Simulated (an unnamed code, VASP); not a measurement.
# Ca3AsBr2Cl: VASP beside the unnamed code, part 2 of 2

One calculation is typed for both programs; each brings its own data sets. How far apart do they land? The cell is invented: As first built, before any earlier steps moved the atoms or strained the cell (in the runner's words): Cl for half of the Br in the Ca3AsBr3 structure of space group Pm-3m. It may not be a known or stable phase. The cell is taken from a series of runs on this material, whose earlier steps may have relaxed, scaled, displaced or heated it; both programs get it as it stands.

VASP 6.6.1 and the unnamed code.

So far: The structure; VASP: relaxation of cell and atoms, r2SCAN.

## (3) the unnamed code: relaxation of cell and atoms, r2SCAN

Level of this step: the unnamed code beside VASP: Kohn-Sham DFT, plane waves, r2SCAN (unnamed code).

The unnamed code runs on its default PAW (the set named soft_2) files.

The same cell, functional, mesh and smearing now go to the unnamed code, which takes its cutoff from its data sets.

File input.yaml:

```yaml
crystal:
  lattice:
    - [5.8769785552, 0.0, 0.0]
    - [0.0, 5.8769785552, 0.0]
    - [0.0, 0.0, 5.8769785552]
  atoms:
    - { symbol: Ca, position: [0.5, 0.0, 0.0] }
    - { symbol: Ca, position: [0.0, 0.5, 0.0] }
    - { symbol: Ca, position: [0.0, 0.0, 0.5] }
    - { symbol: As, position: [0.0, 0.0, 0.0] }
    - { symbol: Br, position: [0.0, 0.5, 0.5] }
    - { symbol: Br, position: [0.5, 0.0, 0.5] }
    - { symbol: Cl, position: [0.5, 0.5, 0.0] }
kpoints:
  mp_grid: { grid: [4, 4, 4] }
scf:
  occupations: { method: gaussian, width: 0.03 }
hamiltonian:
  xc: r2scan
output:
  forces: true
  stress: true
relax:
  f_tol: 0.02
  max_steps: 60
  cell: {}
```

Started as:

```bash
$ dft run input.yaml --threads 2 --pin off --max-ram 4096MiB --backend cpu --events-out ev --progress --plain --runs-dir out
```

Numbers of over 12 decimals in the logs are rounded to 6 here.

What it wrote:

```text
Engine: dft, aarch64-unknown-linux-gnu
Pseudopotentials: kind: paw
Pseudopotential: Ca, paw, valence charge 10, recommended cutoff 500 eV (meta_gga), Ca.paw
Pseudopotential: As, paw, valence charge 15, recommended cutoff 500 eV (meta_gga), As.paw
Pseudopotential: Br, paw, valence charge 7, recommended cutoff 500 eV (meta_gga), Br.paw
Pseudopotential: Cl, paw, valence charge 7, recommended cutoff 500 eV (meta_gga), Cl.paw
Functional definition: r2SCAN
  parameter k0 = 0.174
  parameter k1 = 0.065
  parameter a1 = 4.9479
  exchange = r2scan_x(k0 = k0, k1 = k1, a1 = a1)
  correlation = r2scan_c
Crystal: 7 atoms, lattice volume = 202.984 Å³
Basis set: ecut = 500 eV, 5137 PW (Γ), exchange–correlation on 180×180×180 points (64 copies of the dense FFT grid, shifted against one another)
Bands: 40, of which v1, the nominal top of the filled ones, is band 33 counted from 1 (32 counted from 0)
Symmetry: 16 space group operations
Space group: P4/mmm (ITA 123), of the structure as read, at distance tolerance 5.9e-5 Å
k-points: 18 of 64
Non-local potential: Ca, projectors of the file, l = 0: 3, l = 1: 2, l = 2: 2
Non-local potential: As, projectors of the file, l = 0: 2, l = 1: 2, l = 2: 3, l = 3: 1
Non-local potential: Br, projectors of the file, l = 0: 2, l = 1: 2, l = 2: 2
Non-local potential: Cl, projectors of the file, l = 0: 2, l = 1: 2, l = 2: 2
PAW form: soft (Blöchl's): semilocal exchange-correlation on the pseudo side does not see the compensation charge
PAW frozen core: Ca, regenerated for the run's functional (the file was generated under x = pbe(κ = 0.804, μ = 0.219515), c = pbe(β = 0.066725))
PAW frozen core: As, regenerated for the run's functional (the file was generated under x = pbe(κ = 0.804, μ = 0.219515), c = pbe(β = 0.066725))
PAW frozen core: Br, regenerated for the run's functional (the file was generated under x = pbe(κ = 0.804, μ = 0.219515), c = pbe(β = 0.066725))
PAW frozen core: Cl, regenerated for the run's functional (the file was generated under x = pbe(κ = 0.804, μ = 0.219515), c = pbe(β = 0.066725))
PAW one-centre angular grid: Ca, 302 points (default); XC on 160 Gauss nodes
PAW one-centre angular grid: As, 590 points (default); XC on 160 Gauss nodes
PAW one-centre angular grid: Br, 302 points (default); XC on 160 Gauss nodes
PAW one-centre angular grid: Cl, 302 points (default); XC on 160 Gauss nodes
Initial density: superposition of atomic densities (neutral atoms: chi_scale 0, normalization atom), corrected by the library's trained network
Initial wavefunctions: pseudopotential atomic-orbital guess
Functional: x = r2scan, c = r2scan; τ floored in thin density (d = 2e-4 eV/Å³)
SCF iter   1: F=—  HF=-17013.657719 eV  |F-HF|=—  |Δ(HF+E_count)|=         —  Δρ=5.11e-3  dr2=8.43e-2  dr2_τ=1.91e-2  ethr=1.77e-3  ⟨swp⟩=13.7  Hψ=4245  notcnv=0  defer=1
preconditioner: auto → Resta (q_TF=auto, 2.262 Å⁻¹)  ε∞=3.9  [insulator: Δε(μ)=2.177 eV  Ē_g=7.809 eV  σ=0.030 eV  W_gap=1.00  n_scr=32 (ndim 8)  ℏωp=13.3 eV  f_vac=0.050  D(μ)=0.00/eV (n_scr^D=0)  ε∞_Penn≈3.9]
SCF iter   2: F=—  HF=-17013.758770 eV  |F-HF|=—  |Δ(HF+E_count)|=   1.01e-1  Δρ=2.25e-3  dr2=1.52e-2  dr2_τ=3.99e-4  ethr=1.28e-4  ⟨swp⟩=3.7  Hψ=1594  notcnv=0  defer=39
SCF iter   3: F=—  HF=-17013.755388 eV  |F-HF|=—  |Δ(HF+E_count)|=   3.38e-3  Δρ=7.09e-4  dr2=1.32e-3  dr2_τ=6.53e-5  ethr=2.31e-5  ⟨swp⟩=2.8  Hψ=1344  notcnv=0  defer=39
SCF iter   4: F=—  HF=-17013.755301 eV  |F-HF|=—  |Δ(HF+E_count)|=   8.71e-5  Δρ=2.94e-4  dr2=2.02e-4  dr2_τ=1.29e-5  ethr=2.00e-6  ⟨swp⟩=2.0  Hψ=1221  notcnv=0  defer=39
SCF iter   5: F=—  HF=-17013.755324 eV  |F-HF|=—  |Δ(HF+E_count)|=   2.38e-5  Δρ=4.88e-5  dr2=1.20e-5  dr2_τ=4.79e-7  ethr=3.05e-7  ⟨swp⟩=2.1  Hψ=933  notcnv=0  defer=39
SCF iter   6: F=—  HF=-17013.755237 eV  |F-HF|=—  |Δ(HF+E_count)|=   8.76e-5  Δρ=1.46e-5  dr2=1.31e-6  dr2_τ=4.81e-8  ethr=1.82e-8  ⟨swp⟩=2.8  Hψ=1219  notcnv=0  defer=39
SCF iter   7: F=—  HF=-17013.755237 eV  |F-HF|=—  |Δ(HF+E_count)|=   4.01e-7  Δρ=5.69e-6  dr2=1.23e-7  dr2_τ=8.03e-9  ethr=1.98e-9  ⟨swp⟩=2.0  Hψ=1221  notcnv=0  defer=39
SCF iter   8: F=-17013.755237 eV  HF=-17013.755237 eV  |F-HF|=4.79e-9  |Δ(HF+E_count)|=   8.02e-8  Δρ=1.50e-6  dr2=7.02e-9  dr2_τ=1.03e-9  ethr=1.52e-10  ⟨swp⟩=4.8  Hψ=2295  notcnv=0
SCF 1 converged in 8 iterations: F = -17013.755237 eV  dr2 = 7.02e-9
  greatest PAW one-centre occupation: 0.999 electrons in one spin orbital (limit 2), on the As atom at site 3 (counted from 0), in its partial waves of l = 2
relax step   1: F+E_penalty+E_count = -17013.75523719 eV  Δ(F+E_penalty+E_count) = +0.000e0 eV  max|allowed force component| = 1.259e-28 eV/Å  Δτ_max = 0.0000 Å  P = -0.228 GPa  Ω = 202.984 Å³  (8 SCF iters, dr2 threshold 1.00e-7 eV, accepted)
[...]
relax step   2: F+E_penalty+E_count = -17013.76793515 eV  Δ(F+E_penalty+E_count) = -1.270e-2 eV  max|allowed force component| = 5.747e-30 eV/Å  Δτ_max = 0.0000 Å  P = +0.046 GPa  Ω = 201.495 Å³  energy of the carried Pulay correction = +1.828e-4 eV  (6 SCF iters, dr2 threshold 7.00e-7 eV, accepted)
[...]
relax step   3: F+E_penalty+E_count = -17013.76818065 eV  Δ(F+E_penalty+E_count) = -2.455e-4 eV  max|allowed force component| = 5.268e-30 eV/Å  Δτ_max = 0.0000 Å  P = -0.026 GPa  Ω = 201.889 Å³  energy of the carried Pulay correction = +1.372e-4 eV  (5 SCF iters, dr2 threshold 9.53e-8 eV, accepted)
[...]
relax step   4: F+E_penalty+E_count = -17013.76806281 eV  Δ(F+E_penalty+E_count) = +1.178e-4 eV  max|allowed force component| = 5.663e-30 eV/Å  Δτ_max = 0.0000 Å  P = -0.027 GPa  Ω = 201.889 Å³  stress off target by 3.14e-2 GPa  SCF on the basis re-selected at this cell (its energy is not comparable with the rows above)  (5 SCF iters)
basis re-selected at this cell: Δ(F+E_penalty+E_count) = +1.178e-4 eV, ΔP = -0.000 GPa vs the last step (what re-selecting the basis moved, of the pressure what is left beyond the Pulay correction that the steps carried, after the strain that the cell walked since its last selection, with what the two solves' SCF thresholds leave and, on support functions, any second-order correction that the steps lacked; it is no m [...]
SCF converged after 5 iterations
Free energy (F): -17013.768063 eV
Harris-Foulkes:  -17013.768063 eV  (|F-HF|=7.64e-11)
Internal energy: -17013.768063 eV  (E = F + TS)
E sigma→0 (E₀):  -17013.768063 eV
Fermi energy:    6.468945 eV
--- Per-component energies (eV) ---
  E_band       = -831.533302
  E_kinetic    = 1368.263447
  E_local      = -5629.187012  (includes V_loc(G=0)·N_el)
  E_nonlocal   = -312.814588
  E_hartree    = 2349.479217
  E_xc         = -1093.773503
  E_vxc        = -1034.279319  (∫ρ·V_xc dr)
  E_paw        = -9645.952340  (= ΣΔE_a)
  E_vpaw       = 19.504457  (= ΣTr[D̂ρ^β])
  E_aug_tail   = 0.000017  (compensation charges beyond the density's cutoff)
  E_vtau       = 58.021127  (kinetic-family band-sum trace: ∫τ·v_τ [+ j·A + Jᵃ·Aᵃ] dr)
  E_ewald      = -4047.211104
  E_core_change = -2.572198  (= ΣΔE_core)
  E_smearing   = -0.000000  (= −TS)
  E_closure    = 0.000000  (closes the sum)
  Σ components = -17013.768063   (vs F -17013.768063, Δ=0.00e0)
--- Forces (eV/Å), atoms counted from 1 ---
  atom   1  Ca     0.00000000     0.00000000     0.00000000
  atom   2  Ca     0.00000000     0.00000000     0.00000000
  atom   3  Ca     0.00000000     0.00000000     0.00000000
  atom   4  As    -0.00000000    -0.00000000     0.00000000
  atom   5  Br     0.00000000     0.00000000     0.00000000
  atom   6  Br    -0.00000000     0.00000000     0.00000000
  atom   7  Cl     0.00000000    -0.00000000     0.00000000
  max |Σ_I F_I| component: 6.71e-30 eV/Å
--- Stress (GPa, compression-positive) ---
       -0.024345       0.000000       0.000000
        0.000000      -0.024345       0.000000
        0.000000       0.000000      -0.031438
  P = ⅓ Tr σ = -0.0267 GPa (-0.267 kbar)
--- Relaxed structure (3 steps of the walk, 3 accepted, 1 SCFs on fresh bases) ---
  F+E_penalty+E_count = -17013.76806281 eV   max|allowed force component| = 5.663e-30 eV/Å   (the final SCF, on the basis selected at the relaxed cell)
  cell:  # Å, volume = 201.8893 Å³
    - [5.829437, 0, 0.0]
    - [0, 5.829437, 0.0]
    - [0.0, 0.0, 5.941008]
  atoms:
    - { symbol: Ca, position: [0.5, 0, 0.0] }
    - { symbol: Ca, position: [0, 0.5, 0.0] }
    - { symbol: Ca, position: [0, 0, 0.5] }
    - { symbol: As, position: [0, 0, 0.0] }
    - { symbol: Br, position: [0, 0.5, 0.5] }
    - { symbol: Br, position: [0.5, 0, 0.5] }
    - { symbol: Cl, position: [0.5, 0.5, 0.0] }
```

It took 79 s on 2 threads of Arm Neoverse N1, shared host; peak memory 0.97 GiB.

The column dr2 measures how far the density is from self-consistency, as an energy; F and HF (Harris–Foulkes) agree once it is small.

## (4) Comparison

Known differences besides the potentials themselves: VASP keeps PBE cores, the unnamed code makes them for the functional; the data sets hold 66 valence electrons in the unnamed code (on its default PAW (the set named soft_2) files) and 56 in VASP; the cutoff is 500 eV in the unnamed code and 550 eV in VASP; the unnamed code adds a Pulay correction to the stress that steers its cell, VASP none; in our runs with r2SCAN, forces from VASP's data set Ca_sv part from the unnamed code's all-electron ones, so neither program is the reference here. Total energies have different zeros and are not compared.

Compared:

| quantity | unnamed code | VASP | difference |
| --- | --- | --- | --- |
| volume (Å³) | 201.89 | 202.61 | -0.36 % |
| edge a after relaxation, in the typed setting (Å) | 5.829 | 5.838 | -0.14 % |
| edge c after relaxation, in the typed setting (Å) | 5.941 | 5.946 | -0.08 % |

## (5) Summary of results

```json
{
 "difference in volume (relaxation of cell and atoms, r2SCAN)": "-0.36 %"
}
```

In words: The difference in volume is -0.36 % (relaxation of cell and atoms, r2SCAN), within the 1.2 % picked in this series as the mark of a large difference, as far as the stopping tolerances let one tell. The data sets hold unlike numbers of valence electrons (66 in the unnamed code and 56 in VASP), so part of the differences may come from the potentials. How closely two codes agree says nothing of how well the functional describes the real material.

[Lines on the potential files, build, host, timing and source positions are cut from VASP's logs without a mark.]

[Logs are printed without paths, hosts, clocks, repeated set-up lines and the standing remarks that a program may print on its own settings, such as how far it seeks lower states.]

[Hosts, paths, dates, database ids (printed as entryN), source tags and the programs' standing remarks are cut or masked in the printed files.]

[VASP runs that did not converge can be left out without a line of their own.]
